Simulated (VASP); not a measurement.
Here is the system:

```
CELL_PARAMETERS angstrom
      0.00000     1.77833     1.77833
      1.77833     0.00000     1.77833
      1.77833     1.77833     0.00000
ATOMIC_POSITIONS crystal
  C  0.00000 0.00000 0.00000
  C  0.25000 0.25000 0.25000
```

Computed with PBEsol GGA, VASP's PBE PAW potentials (set 64) (plane waves; VASP). Numerical set-up: 600 eV cut-off, 14×14×14 Γ-centred mesh, Gaussian smearing of 0.050 eV, potentials C.

Each row applies one change to this cell, which was relaxed at other settings and keeps the small stress of the first row; at a fixed cut-off the stress holds a Pulay part, so it need not integrate to ΔE exactly. Stress is in GPa, positive when the cell is compressed; gaps are those on the k-mesh, and 0.00 means metallic.

```
change                      ΔE (meV/atom)     σxx     σyy     σzz  largest shear component, with its sign (GPa)  largest force (eV/Å)  gap (eV)
--------------------------  -------------  ------  ------  ------  --------------------------------------------  --------------------  --------
none                                  0.0   -0.64   -0.64   -0.64                                          0.00                 0.000      4.03
isotropic strain of +0.5 %            1.7   -7.19   -7.19   -7.19                                          0.00                 0.000      3.99
isotropic strain of -0.5 %            1.8    6.30    6.30    6.30                                          0.00                 0.000      4.06
isotropic strain of +1.0 %            6.9  -13.34  -13.34  -13.34                                          0.00                 0.000      3.96
isotropic strain of -1.0 %            7.4   13.67   13.67   13.67                                          0.00                 0.000      4.09
isotropic strain of +1.5 %           15.4  -19.13  -19.13  -19.13                                          0.00                 0.000      3.93
isotropic strain of -1.5 %           16.8   21.49   21.49   21.49                                          0.00                 0.000      4.13
isotropic strain of +2.0 %           27.0  -24.56  -24.56  -24.56                                          0.00                 0.000      3.89
isotropic strain of -2.0 %           30.2   29.78   29.78   29.78                                          0.00                 0.000      4.17
isotropic strain of +2.5 %           41.6  -29.66  -29.66  -29.66                                          0.00                 0.000      3.86
isotropic strain of -2.5 %           47.8   38.56   38.56   38.56                                          0.00                 0.000      4.20
isotropic strain of +3.0 %           59.2  -34.44  -34.44  -34.44                                          0.00                 0.000      3.83
isotropic strain of -3.0 %           69.7   47.85   47.85   47.85                                          0.00                 0.000      4.24
```

Failed runs are left out, and for metals the shear rows, which the mesh's noise covers.

The compound is C in the diamond structure.
